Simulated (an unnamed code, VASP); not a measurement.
# AsP: VASP beside the unnamed code, part 2 of 2

Aim: how closely do two programs agree when they are given the same cell, functional and k mesh? The cell is taken from a series of runs on this material, whose earlier steps may have relaxed, scaled, displaced or heated it; both programs get it as it stands.

VASP 6.6.1 and the unnamed code.

So far. Step 2 (VASP: G0W0 gap, HSE06): The k-mesh is coarse for exact exchange; levels may shift by about 0.1 eV on a finer one.

### Step 3. The unnamed code: G0W0 gap, HSE06

Level of this step: the unnamed code beside VASP: G0W0 on Kohn-Sham DFT, plane waves, HSE06 (unnamed code).

The unnamed code runs on its PAW soft_1 files.

The same cell, functional and mesh now go to the unnamed code, which takes its cutoff from its data sets.

Contents of input.yaml:

```yaml
crystal:
  lattice:
    - [3.5342041892, 0.0, 0.0]
    - [-1.7671020946, 3.06071061, 0.0]
    - [0.0, 0.0, 32.2]
  atoms:
    - { symbol: P, position: [0.3333333333, 0.6666666667, 0.4690681732] }
    - { symbol: As, position: [0.6666666667, 0.3333333333, 0.4298017735] }
    - { symbol: P, position: [0.6666666667, 0.3333333333, 0.5701982265] }
    - { symbol: As, position: [0.0, 0.0, 0.5311082879] }
  periodic: [true, true, false]
kpoints:
  mp_grid: { grid: [3, 3, 1] }
hamiltonian:
  xc: hse06
  pseudopotentials: { kind: paw, paw: { folder: soft_1 } }
scf:
  occupations: { method: fixed }
gw:
  n_empty_bands: 296
  ecut_chi: 52
  qp_bands: [v2, c2]
  qp_kpoints: band_edges
  screening: { model: contour_deformation }
```

Command:

```bash
$ dft run input.yaml --threads 4 --pin off --max-ram 17510MiB --backend cpu --events-out ev --progress --plain --runs-dir out
```

Numbers of over 12 decimals in the logs are rounded to 6 here.

The program printed:

```text
exact exchange: scf.exx.singularity resolves to wigner_seitz, which cuts the screened interaction at the faces of the exchange supercell's Wigner-Seitz cell, so that each pair interacts once, at the shortest of its separations (the periodic images that this leaves out come, for a point-like exchange hole, to about 0.004 eV on a filled level). The cut falls within the interaction's reach, and what an exchange supercel [...]
Engine: dft, aarch64-unknown-linux-gnu
Pseudopotentials: kind: paw
Pseudopotential: P, paw, valence charge 5, recommended cutoff 420 eV (normal), soft_1/P.paw
Pseudopotential: As, paw, valence charge 15, recommended cutoff 420 eV (normal), soft_1/As.paw
Functional definition: HSE06
  parameter a = 0.25
  parameter omega = 0.11/bohr
  exchange = pbe_x - a*pbe_x_sr(omega) + a*exact_x_sr(omega)
  correlation = pbe_c
davidson cushion auto → on  (no smearing: the cushion is to keep the highest requested band from converging to the state above it; pin scf.eigensolver.cushion to override)
Crystal: 4 atoms, lattice volume = 348.313 Å³
Basis set: ecut = 420 eV, 6761 PW (Γ)
Bands: 24, of which v1, the nominal top of the filled ones, is band 20 counted from 1 (19 counted from 0)
Symmetry: 6 space group operations
Space group: P3m1 (ITA 156), of the structure as read, at distance tolerance 7.0e-5 Å
k-points: 3 of 9 (time reversal used)
Non-local potential: P, projectors of the file, l = 0: 2, l = 1: 2, l = 2: 1
Non-local potential: As, projectors of the file, l = 0: 2, l = 1: 2, l = 2: 3, l = 3: 1
PAW form: soft (Blöchl's): semilocal exchange-correlation on the pseudo side does not see the compensation charge
PAW frozen core: P, regenerated for the run's functional, and the local potential with it (the file was generated under x = pbe(κ = 0.804, μ = 0.219515), c = pbe(β = 0.066725))
PAW frozen core: As, regenerated for the run's functional, and the local potential with it (the file was generated under x = pbe(κ = 0.804, μ = 0.219515), c = pbe(β = 0.066725))
PAW one-centre angular grid: P, 110 points (default); XC on 64 Gauss nodes
PAW one-centre angular grid: As, 590 points (default); XC on 64 Gauss nodes
Initial density: superposition of atomic densities (neutral atoms: chi_scale 0, normalization atom)
Initial wavefunctions: pseudopotential atomic-orbital guess
Functional: x = pbe(κ = 0.804, μ = 0.219515), c = pbe(β = 0.066725), warm-up for x = pbe(κ = 0.804, μ = 0.219515) + 0.25 (exact − pbe) at short range (hse, ω = 0.207870 Å⁻¹), c = pbe(β = 0.066725); HSE06 as pw.x's `hse` composes it (authors' and Libxc's form: `xc: wpbeh`)
iter 1 solved again at ethr=3.53e-3 eV; its pass at ethr=1.00e-1 eV (dr2=1.41e0 eV) is discarded
SCF iter   1: F=—  HF=-11223.144371 eV  |F-HF|=—  |Δ(HF+E_count)|=         —  Δρ=1.62e-2  dr2=1.49e0  ethr=3.53e-3  ⟨swp⟩=6.0  Hψ=439  notcnv=0
preconditioner: auto → none  [insulator: Δε(μ)=0.352 eV  Ē_g=8.522 eV  n_scr=18 (ndim 8)  ℏωp=8.9 eV  f_vac=0.731]
SCF iter   2: F=—  HF=-11226.072722 eV  |F-HF|=—  |Δ(HF+E_count)|=    2.93e0  Δρ=2.54e-2  dr2=7.15e1  ethr=3.53e-3  ⟨swp⟩=6.3  Hψ=224  notcnv=0  defer=7  recentre
SCF iter   3: F=—  HF=-11223.147207 eV  |F-HF|=—  |Δ(HF+E_count)|=    2.93e0  Δρ=1.43e-2  dr2=2.16e0  ethr=3.53e-3  ⟨swp⟩=5.3  Hψ=202  notcnv=0
SCF iter   4: F=—  HF=-11223.034869 eV  |F-HF|=—  |Δ(HF+E_count)|=   1.12e-1  Δρ=1.14e-2  dr2=3.73e-1  ethr=3.53e-3  ⟨swp⟩=2.3  Hψ=160  notcnv=0  defer=1
SCF iter   5: F=—  HF=-11222.998151 eV  |F-HF|=—  |Δ(HF+E_count)|=   3.67e-2  Δρ=7.23e-3  dr2=1.23e-1  ethr=9.33e-4  ⟨swp⟩=2.3  Hψ=160  notcnv=0  defer=1
iter 6 solved again at ethr=2.98e-5 eV; its pass at ethr=3.08e-4 eV (dr2=1.19e-2 eV) is discarded
SCF iter   6: F=—  HF=-11222.988870 eV  |F-HF|=—  |Δ(HF+E_count)|=   9.28e-3  Δρ=1.64e-3  dr2=1.22e-2  ethr=2.98e-5  ⟨swp⟩=3.0  Hψ=350  notcnv=0
SCF iter   7: F=—  HF=-11222.987485 eV  |F-HF|=—  |Δ(HF+E_count)|=   1.39e-3  Δρ=6.94e-4  dr2=1.11e-3  ethr=2.98e-5  ⟨swp⟩=3.0  Hψ=163  notcnv=0
SCF iter   8: F=—  HF=-11222.987671 eV  |F-HF|=—  |Δ(HF+E_count)|=   1.86e-4  Δρ=3.19e-4  dr2=4.29e-4  ethr=2.77e-6  ⟨swp⟩=4.0  Hψ=223  notcnv=0
[...]
SCF 1 stopped early in 11 iterations: F = -11222.987570 eV  dr2 = 2.06e-6
  greatest PAW one-centre occupation: 0.999 electrons in one spin orbital (limit 2), on the As atom at site 3 (counted from 0), in its partial waves of l = 2
Initial density: handed on by an earlier stage of this run
Initial wavefunctions: those handed on with the density
Functional: x = pbe(κ = 0.804, μ = 0.219515) + 0.25 (exact − pbe) at short range (hse, ω = 0.207870 Å⁻¹), c = pbe(β = 0.066725); HSE06 as pw.x's `hse` composes it (authors' and Libxc's form: `xc: wpbeh`)
Exchange kernel: α = 0.2500, screened, ω = 0.2079 Å⁻¹, Wigner–Seitz truncation, v(0) = 949.9840 eV·Å³, q-mesh 3×3×1, nearest image of the exchange supercell L = 10.60 Å, pair-density grid 18×18×128, without the augmentation charges, whose exchange is taken in its separable form by FFT convolution over the k-point mesh (sized by the pseudopotential files, 24×24×216 at the most)
Frozen-core exchange: fock
[...]
preconditioner: auto → none  [insulator: Δε(μ)=0.518 eV  Ē_g=9.626 eV  n_scr=18 (ndim 8)  ℏωp=8.8 eV  f_vac=0.735]
[...]
SCF iter   3: F=—  HF=-11226.058412 eV  |F-HF|=—  |Δ(HF+E_count)|=   6.39e-4  Δρ=3.07e-4  dr2=1.51e-3  ethr=5.16e-8  ⟨swp⟩=5.0  Hψ=309  notcnv=0
SCF iter   4: F=—  HF=-11226.070174 eV  |F-HF|=—  |Δ(HF+E_count)|=   1.18e-2  Δρ=4.09e-4  dr2=7.91e-4  ethr=5.16e-8  ⟨swp⟩=6.7  Hψ=358  notcnv=0  defer=1
SCF iter   5: F=—  HF=-11226.070042 eV  |F-HF|=—  |Δ(HF+E_count)|=   1.31e-4  Δρ=1.49e-4  dr2=6.29e-4  ethr=5.16e-8  ⟨swp⟩=5.3  Hψ=299  notcnv=0
SCF iter   6: F=—  HF=-11226.069938 eV  |F-HF|=—  |Δ(HF+E_count)|=   1.04e-4  Δρ=4.12e-5  dr2=5.57e-5  ethr=5.16e-8  ⟨swp⟩=4.3  Hψ=220  notcnv=0
SCF iter   7: F=—  HF=-11226.070215 eV  |F-HF|=—  |Δ(HF+E_count)|=   2.77e-4  Δρ=7.04e-5  dr2=1.36e-5  ethr=4.71e-8  ⟨swp⟩=5.0  Hψ=248  notcnv=0
SCF iter   8: F=-11226.070210 eV  HF=-11226.070211 eV  |F-HF|=5.61e-7  |Δ(HF+E_count)|=   4.15e-6  Δρ=1.39e-5  dr2=2.19e-6  ethr=3.04e-8  ⟨swp⟩=3.0  Hψ=166  notcnv=0
SCF 2 stopped early in 8 iterations: F = -11226.070210 eV  dr2 = 2.19e-6
hybrid outer 1: dexx = +1.418e-2 eV, tail = 9.99e-5 eV
Exchange kernel: α = 0.2500, screened, ω = 0.2079 Å⁻¹, Wigner–Seitz truncation, v(0) = 949.9840 eV·Å³, q-mesh 3×3×1, nearest image of the exchange supercell L = 10.60 Å, pair-density grid 18×18×128, without the augmentation charges, whose exchange is taken in its separable form by FFT convolution over the k-point mesh (sized by the pseudopotential files, 24×24×216 at the most)
Frozen-core exchange: fock
SCF iter   1: F=—  HF=-11226.070683 eV  |F-HF|=—  |Δ(HF+E_count)|=         —  Δρ=2.69e-5  dr2=7.26e-6  ethr=1.25e-6  ⟨swp⟩=2.3  Hψ=160  notcnv=0
preconditioner: auto → none  [insulator: Δε(μ)=0.522 eV  Ē_g=9.645 eV  n_scr=18 (ndim 8)  ℏωp=8.8 eV  f_vac=0.735]
SCF iter   2: F=—  HF=-11226.070686 eV  |F-HF|=—  |Δ(HF+E_count)|=   2.71e-6  Δρ=1.22e-5  dr2=1.31e-6  ethr=1.40e-8  ⟨swp⟩=4.3  Hψ=272  notcnv=0
SCF iter   3: F=—  HF=-11226.070687 eV  |F-HF|=—  |Δ(HF+E_count)|=   9.17e-7  Δρ=8.41e-6  dr2=2.11e-7  ethr=2.84e-9  ⟨swp⟩=3.7  Hψ=191  notcnv=0  defer=1
SCF iter   4: F=-11226.070687 eV  HF=-11226.070687 eV  |F-HF|=3.19e-8  |Δ(HF+E_count)|=   2.75e-8  Δρ=3.03e-6  dr2=5.27e-8  ethr=3.85e-10  ⟨swp⟩=3.3  Hψ=178  notcnv=0
SCF 3 converged in 4 iterations: F = -11226.070687 eV  dr2 = 5.27e-8
hybrid outer 2: dexx = +1.452e-6 eV, tail = 1.48e-7 eV, Δε = 3.57e-3 eV (about 2.48e-4 eV left of the loop's levels)
NSCF: frozen V_eff on 3 k-points
Exchange-term sweep: 0 of 3 (spin, k) points
Exchange-term sweep: 1 of 3 (spin, k) points
Exchange-term sweep: 2 of 3 (spin, k) points
Exchange-term sweep: 3 of 3 (spin, k) points
G₀W₀ screening: q 1/3
[... further progress lines ...]
NSCF: frozen V_eff on 1 k-points
NSCF: frozen V_eff on 1 k-points
[...]
hybrid SCF converged: 2 outer / 12 inner (+11 warm-up), last move |dexx| = 1.45e-6 eV, tail = 1.48e-7 eV
Stability not checked: this state was not tested for a lower state beside it, because the functional holds exact exchange (a hybrid, or Hartree-Fock), whose exchange loop this test does not read (fock_operator; see scf.lower_state_search)
Free energy (F): -11226.070687 eV
Frozen-core exchange: fock
Harris-Foulkes:  -11226.070687 eV  (|F-HF|=3.19e-8)
Internal energy: -11226.070687 eV  (E = F + TS)
E sigma→0 (E₀):  -11226.070687 eV
Fermi energy:    -4.553081 eV
--- Per-component energies (eV) ---
  E_band       = -1142.386720
  E_kinetic    = 327.760334
  E_local      = -84543.582407  (includes V_loc(G=0)·N_el)
  E_nonlocal   = -724.455208
  E_hartree    = 42200.576896
  E_xc         = -231.215889
  E_vxc        = -216.570388  (∫ρ·V_xc dr)
  E_exx        = -138.005785  (= α·E_x^exact, valence–valence)
  E_paw        = -5058.858245  (= ΣΔE_a)
  E_vpaw       = -110.691321  (= ΣTr[D̂ρ^β])
  E_aug_tail   = -0.000015  (compensation charges beyond the density's cutoff)
  E_ewald      = 36943.381409
  E_core_change = -1.671777  (= ΣΔE_core)
  E_smearing   = -0.000000  (= −TS)
  E_closure    = -0.000000  (closes the sum)
  Σ components = -11226.070687   (vs F -11226.070687, Δ=9.09e-12)
--- Band table (eV) ---
  k-point 0: bands = [... 16 lower, -7.1540, -6.8526, -6.8526, -4.5531, -3.6248]
  k-point 1: bands = [... 16 lower, -9.0618, -8.1493, -8.1341, -6.3713, -4.0307]
  k-point 2: bands = [... 16 lower, -9.4058, -8.6358, -8.5211, -7.6092, -2.7481]
  the weakly bound empty levels are not read free of the cell's end (exact_exchange)
  guard bands above this table: 3 of the run's 24 bands. The solve was not asked for them (output.publish_guard_bands: true or output.eigenvalues: true publishes all)
--- G₀W₀: contour deformation, 7 samples at zero and on the imaginary axis and 1 off it, 9 q-points, 296 empty bands' worth ---
  eigenvalues of the whole cell's RPA ε∞ on this k-mesh (on a slab, of 1 + 4πα/V) = 1.2089, 4.9441, 4.9441; static W/v taken at q = 0 is 0.385127
  gw.qp_kpoints: band_edges: 3 of 3 stored k-points solved, in 1 pass; an edge of the gap read off the rows below is read off those points alone
    ik  band        ε_KS         Σx   Σc(E_QP)       V_xc       Z   E_QP_lin       E_QP  E_QP is
     0    19     -6.8526   -16.8269     1.8908   -15.2122  0.7506    -6.5748    -6.5765  root
     0    20     -4.5531   -14.0795     0.3188   -14.0692  0.7567    -4.2454    -4.2446  root
     0    21     -3.6248   -10.2814    -3.5955   -14.1742  0.7422    -3.3322    -3.3275  root
     0    22     -3.0875    -9.3865    -3.5603   -13.2962  0.7508    -2.7349    -2.7381  root
     1    19     -8.1341   -16.6110     2.0797   -14.8198  0.7311    -7.8460    -7.8456  root
     1    20     -6.3713   -14.7270     1.3577   -13.6213  0.7448    -6.1211    -6.1193  root
     1    21     -4.0307    -8.6543    -3.4459   -12.2553  0.7566    -3.8750    -3.8757  root
     1    22     -2.3085    -7.4816    -3.9198   -11.5409  0.7429    -2.1708    -2.1690  root
     2    19     -8.5211   -15.2067     1.7531   -13.7496  0.7028    -8.2391    -8.2251  root
     2    20     -7.6092   -15.8651     2.0293   -14.1206  0.7288    -7.3264    -7.3244  root
     2    21     -2.7481    -8.2369    -3.5608   -11.9336  0.7550    -2.6117    -2.6121  root
     2    22     -2.5726    -7.9131    -3.6125   -11.6386  0.7550    -2.4594    -2.4597  root
```

Run time: 2.4 min. Hardware: 4 threads of Arm Neoverse V1, shared host; peak memory 1.8 GiB.

### Step 4. Differences

Known differences besides the potentials themselves: exact exchange at q = 0 is treated differently, which shows on coarse meshes; VASP keeps PBE cores, the unnamed code makes them for the functional; fixed occupations in the unnamed code, narrow Gaussian smearing in VASP; the unnamed code cuts the interaction across the vacuum, VASP repeats the sheet without a dipole correction; the data sets hold 40 valence electrons in the unnamed code (on its PAW soft_1 files) and 20 in VASP; the cutoff is 420 eV in the unnamed code and 300 eV in VASP; the unnamed code integrates over frequency by contour deformation, VASP on a grid of NOMEGA points; the unnamed code's G0W0 levels solve the quasiparticle equation, VASP's are linearised. Total energies have different zeros and are not compared.

Compared:

| quantity | unnamed code | VASP | difference |
| --- | --- | --- | --- |
| G0W0 gap on the mesh (eV) | 0.37 | 0.88 | -0.52 |
| Kohn-Sham gap under it (eV) | 0.52 | 0.57 | -0.05 |

Where the cell holds vacuum, a pressure given here is an average over it and none of the material.

### Step 5. Results

| Property | Result |
| --- | --- |
| difference in G0W0 gap on the mesh (G0W0 gap, HSE06) | -0.52 eV |

What this shows: The difference in G0W0 gap on the mesh is -0.52 eV (G0W0 gap, HSE06). The data sets hold unlike numbers of valence electrons (40 in the unnamed code and 20 in VASP), so part of the differences may come from the potentials. What causes the difference of the G0W0 gap, HSE06 pair stays open here. How closely two codes agree says nothing of how well the functional describes the real material.

[Lines on the potential files, build, host, timing and source positions are cut from VASP's logs without a mark.]

[Logs are printed without paths, hosts, clocks, repeated set-up lines and the standing remarks that a program may print on its own settings, such as how far it seeks lower states.]

[Hosts, paths, dates, database ids (printed as entryN), source tags and the programs' standing remarks are cut or masked in the printed files.]

[VASP runs that did not converge can be left out without a line of their own.]
